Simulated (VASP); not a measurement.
Input of a VASP 6.6.1 run:

File INCAR:

```
SYSTEM = CdC2
ALGO     = Normal         ! electronic algorithm
EDIFF    = 1E-6           ! SCF threshold, eV
ENCUT    = 520            ! plane-wave cutoff, eV
GGA      = PE             ! functional
ISIF     = 2              ! what is computed and relaxed
ISMEAR   = 0              ! smearing method
LASPH    = .True.         ! aspherical terms in the spheres
LCHARG   = .False.        ! write CHGCAR
LREAL    = .False.        ! projectors in reciprocal space
LWAVE    = .False.        ! write WAVECAR
NBANDS   = 17             ! bands
NELM     = 100            ! most SCF steps
PREC     = Accurate       ! precision mode
SIGMA    = 0.1            ! smearing width, eV
```

Contents of KPOINTS:

```
k-points
0
Gamma
  8 8 8
  0 0 0
```

File POSCAR:

```
CdC2
1.0
   -1.7833289526      1.7833289526      2.9521903650
    1.7833289526     -1.7833289526      2.9521903650
    1.7833289526      1.7833289526     -2.9521903650
Cd C
1 2
Direct
    0.0000000000      0.0000000000      0.0000000000
    0.5978927200      0.5978927200      0.0000000000
    0.4021072800      0.4021072800      0.0000000000
```

Potentials or basis: VASP PAW PBE potentials, release 64 (Cd, C).

Command:

```bash
$ cat potpaw_PBE.64/Cd/POTCAR potpaw_PBE.64/C/POTCAR > POTCAR
$ mpirun -np 1 vasp_std > vasp.out
```

(1) What does it give for the largest force?

(2) Predict the pressure.

(3) Estimate the band gap on the k mesh.

## Answers

(1) 11.451 eV/Å.

(2) 28.7 GPa.

(3) 0.97 eV, indirect (least direct gap 1.35 eV).

Caveat: the pressure on the cell as given is tens of GPa; the standard files for N, O and F lose accuracy on very short bonds; forces of over 1 eV/Å show positions far from the minimum, so gaps and moduli don't describe the material at rest.

The PBE single point behind this (3 atoms in its input) took 31 s of wall time on one MPI rank of Intel Xeon Platinum 8488C (Sapphire Rapids). The host was shared with other jobs, which can slow a run.
